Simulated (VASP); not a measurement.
Computed with LDA (Ceperley-Alder, Perdew-Zunger), VASP's LDA PAW potentials (set 64) (plane waves; VASP).

Input for VASP

POSCAR:
```
BN
1.0
  1.2628365043  -2.1872972011   0.0000000000
  1.2628365043   2.1872972011   0.0000000000
  0.0000000000   0.0000000000   4.1782063294
B N
2 2
direct
  0.6666670000   0.3333330000   0.5001811874
  0.3333330000   0.6666670000   0.0001811874
  0.6666670000   0.3333330000   0.8748188126
  0.3333330000   0.6666670000   0.3748188126
```

**INCAR**
```
ALGO = Normal
EDIFF = 1E-6
EDIFFG = -0.02
ENCUT = 520
IBRION = 2
ISIF = 3
ISMEAR = 0
LASPH = .True.
LCHARG = .False.
LREAL = .False.
LWAVE = .False.
NELM = 100
NSW = 60
PREC = Accurate
SIGMA = 0.05
SYSTEM = BN
```

File KPOINTS:
```
K-points
0
G
  9 9 5
0 0 0
```

POTCAR, in this order: B N (LDA.64 set). Program: vasp_std.

Q: Predict the energy per atom (σ→0) and band gap (on the k-mesh).

A: 
```json
{
 "energy per atom (σ→0)": "-9.689 eV/atom",
 "band gap (on the k-mesh)": "4.91 eV"
}
```

OSZICAR:
```
...
DAV:   4    -0.387556702102E+02    0.39295E-06   -0.98524E-07   644   0.104E-02
   2 F= -.38755670E+02 E0= -.38755670E+02  d E =0.168376E-04
       N       E                     dE             d eps       ncg     rms          rms(c)
DAV:   1    -0.387557142551E+02   -0.43652E-04   -0.40531E-03   960   0.615E-01    0.161E-02
DAV:   2    -0.387557149890E+02   -0.73387E-06   -0.53894E-05  1076   0.697E-02    0.834E-03
DAV:   3    -0.387557137368E+02    0.12522E-05   -0.18077E-06   832   0.142E-02    0.294E-03
DAV:   4    -0.387557136251E+02    0.11173E-06   -0.46839E-07   552   0.705E-03
   3 F= -.38755714E+02 E0= -.38755714E+02  d E =-.265773E-04
```

The compound is BN in the wurtzite structure, a metastable high-pressure form. This run relaxes it. Symmetry was kept, so distortions that lower it aren't found. The start is the result of an earlier pass.
